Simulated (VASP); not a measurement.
A convergence study with VASP on TaN (space group P-6m2): one setting is varied, all else stays as given below, so the limit is that of these other settings.

```yaml
crystal:
  lattice:
    - [2.93994, 0.00000, 0.00000]
    - [-1.46997, 2.54606, 0.00000]
    - [0.00000, 0.00000, 2.89018]
  atoms:
    - { symbol: Ta, position: [0.00000, 0.00000, 0.50000] }
    - { symbol: N, position: [0.66667, 0.33333, 0.00000] }
```

Method: PBE GGA, VASP's PBE PAW potentials (set 64) (plane waves; VASP 6.6.1). The tightest run used: 700 eV cut-off, 24×24×21 Γ-centred mesh, first-order Methfessel-Paxton smearing of 0.10 eV, potentials Ta_pv N.

| setting | E (eV/atom) | pressure (GPa) | irreducible k-points |
|---|---|---|---|
| 1×1×1 mesh | -9.0755 | 21.47 | 1 |
| 2×2×2 mesh | -11.2525 | -0.04 | 4 |
| 3×3×3 mesh | -11.0589 | 7.42 | 6 |
| 4×4×4 mesh | -11.1899 | 4.58 | 12 |
| 5×5×4 mesh | -11.2155 | 4.08 | 15 |
| 6×6×5 mesh | -11.2267 | 3.82 | 21 |

Q: These are the cheaper rows. Estimate the results at 24×24×21 mesh, and how far the last row shown lies from them.

A: 
| quantity | tightest run | last row shown is off by |
|---|---|---|
| E (eV/atom) | -11.2243 | -0.0024 |
| pressure (GPa) | 3.89 | -0.07 |

Left out are rungs that failed or repeat a setting and relaxations that didn't move; long series are thinned to 24 rows.

The structure comes from a computed database's TaN entry (P-6m2); how it stands against other phases isn't given here. The cell was not relaxed at this level.
